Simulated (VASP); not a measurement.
Output of a VASP run:

**OSZICAR**
```
       N       E                     dE             d eps       ncg     rms          rms(c)
DAV:   1     0.119138689335E+03    0.11914E+03   -0.86512E+03   926   0.123E+03
DAV:   2     0.526802766910E+01   -0.11387E+03   -0.10723E+03  1020   0.281E+02
DAV:   3    -0.561662555969E+00   -0.58297E+01   -0.57931E+01  1105   0.636E+01
DAV:   4    -0.610124369128E+00   -0.48462E-01   -0.48449E-01   990   0.625E+00
DAV:   5    -0.610865969995E+00   -0.74160E-03   -0.74159E-03  1125   0.773E-01    0.669E+00
DAV:   6     0.266634811460E-01    0.63753E+00   -0.14752E+00  1355   0.181E+01    0.539E+00
DAV:   7     0.188688194437E-01   -0.77947E-02   -0.20286E-01   910   0.369E+00    0.319E+00
DAV:   8     0.201197634785E-01    0.12509E-02   -0.18675E-02   995   0.183E+00    0.221E-01
DAV:   9     0.208022728643E-01    0.68251E-03   -0.26576E-03  1132   0.756E-01    0.701E-02
DAV:  10     0.207104648846E-01   -0.91808E-04   -0.32871E-04   940   0.180E-01    0.632E-02
DAV:  11     0.206996051763E-01   -0.10860E-04   -0.18230E-05  1036   0.577E-02    0.403E-02
DAV:  12     0.206946508663E-01   -0.49543E-05   -0.10023E-05   940   0.360E-02    0.702E-03
DAV:  13     0.206946862536E-01    0.35387E-07   -0.39212E-07   495   0.781E-03
   1 F= 0.20694686E-01 E0= 0.20609097E-01  d E =0.206947E-01
```

### OUTCAR
```
------------------------ aborting loop because EDIFF is reached ----------------------------------------
  FORCE on cell =-STRESS in cart. coord.  units (eV):
  Direction    XX          YY          ZZ          XY          YZ          ZX
  --------------------------------------------------------------------------------------
  Total       -0.0059105     -0.0059105     -0.0059105      0.0000000      0.0000000     -0.0000000
  in kB       -0.1592553     -0.1592553     -0.1592553      0.0000000      0.0000000     -0.0000000
  external PRESSURE =      -0.1592553 kB  Pullay stress =       0.0000000 kB
  volume of cell :       59.46
      direct lattice vectors                 reciprocal lattice vectors
     0.000000000  3.097914553  3.097914553    -0.161398900  0.161398900  0.161398900
     3.097914553  0.000000000  3.097914553     0.161398900 -0.161398900  0.161398900
     3.097914553  3.097914553  0.000000000     0.161398900  0.161398900 -0.161398900
  FREE ENERGIE OF THE ION-ELECTRON SYSTEM (eV)
  ---------------------------------------------------
  free  energy   TOTEN  =         0.0206946863 eV

  energy  without entropy=        0.0204379191  energy(sigma->0) =        0.02060910

 reached required accuracy - stopping structural energy minimisation
```
(Selected blocks of OUTCAR.)

POSCAR:
```
HgS
1
   -0.0000000000     3.0979145533     3.0979145533
    3.0979145533     0.0000000000     3.0979145533
    3.0979145533     3.0979145533    -0.0000000000
Hg S
1 1
Direct
  0.0000000000   0.0000000000   0.0000000000
  0.2500000000   0.2500000000   0.2500000000
```

### Question
Reconstruct the remaining input files.

### Answer
This is not unique; one that fits is the input of the run itself, vdW-DF2, plane waves, VASP's PBE PAW potentials (set 64).

File KPOINTS:
```
Automatic mesh
0
Gamma
9 9 9
0 0 0
```

**INCAR**
```
# general
SYSTEM   = HgS
PREC     = Accurate
ENCUT    = 520
LREAL    = .FALSE.
LASPH    = .TRUE.

# electronic loop
EDIFF    = 1E-6
NELM     = 100   # most electronic steps
ALGO     = Normal   # blocked Davidson
LMAXMIX  = 6   # l cut-off of mixed one-centre charges

# smearing
ISMEAR   = 1
SIGMA    = 0.1

# functional
GGA      = ML
LUSE_VDW = .TRUE.
AGGAC    = 0.0
ZAB_VDW  = -1.8867

# ions
IBRION   = 2   # conjugate gradients
NSW      = 60
ISIF     = 3   # ions, shape and volume
EDIFFG   = -0.01   # ionic stop

# output
LWAVE    = .FALSE.
LCHARG   = .FALSE.
```

POTCAR, in this order: Hg S (PBE.64 set). Program: vasp_std.

The compound is HgS in the zinc blende structure, metacinnabar; cinnabar is the stable form. It was relaxed first, which changed the volume by +19 %. The start is the result of an earlier pass.
